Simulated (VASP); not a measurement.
Input:

```
TiO2
1.0
   -2.95959     3.25503     3.25504
    2.95959    -3.25503     3.25504
    2.95959     3.25503    -3.25504
Ti O
4 8
Direct
  0.50168   0.75168   0.75000
  0.49832   0.24832   0.25000
  0.00000   0.00000   0.50000
  0.00000   0.50000   0.00000
  0.30454   0.30483   0.50029
  0.69546   0.69517   0.49971
  0.30454   0.80425   0.99971
  0.69546   0.19575   0.00029
  0.19518   0.24972   0.94546
  0.80482   0.75028   0.05454
  0.80425   0.24972   0.55454
  0.19575   0.75028   0.44546
```

Calculation: r2SCAN meta-GGA, VASP's PBE PAW potentials (set 64) (plane waves; VASP 6.6.1). Settings: 520 eV cut-off, 6×6×6 Γ-centred mesh, tetrahedra with Blöchl corrections, potentials Ti_sv O.

The cores are frozen, which limits the accuracy of field gradients.

### Question
Give the principal components of the electric field gradient (V/Å²) and the asymmetry η at each nucleus.

### Answer

| atom | Vxx | Vyy | Vzz | η |
|---|---|---|---|---|
| Ti1 | 14.3 | 7.7 | -22.0 | 0.30 |
| Ti2 | 14.3 | 7.7 | -22.0 | 0.30 |
| Ti3 | 14.3 | 7.6 | -21.9 | 0.31 |
| Ti4 | 14.3 | 7.6 | -21.9 | 0.31 |
| O5 | 24.4 | 1.2 | -25.6 | 0.91 |
| O6 | 24.4 | 1.2 | -25.6 | 0.91 |
| O7 | 24.4 | 1.2 | -25.6 | 0.91 |
| O8 | 24.4 | 1.2 | -25.6 | 0.91 |
| O9 | 24.4 | 1.2 | -25.6 | 0.91 |
| O10 | 24.4 | 1.2 | -25.6 | 0.91 |
| O11 | 24.4 | 1.2 | -25.6 | 0.91 |
| O12 | 24.4 | 1.2 | -25.6 | 0.91 |

The structure comes from a computed database's TiO2 entry (Imma). It was relaxed first, and is rutile in a larger cell but for tiny displacements, so these are in essence rutile's field gradients. The small differences between the Ti sites come from what is left of the distortion.
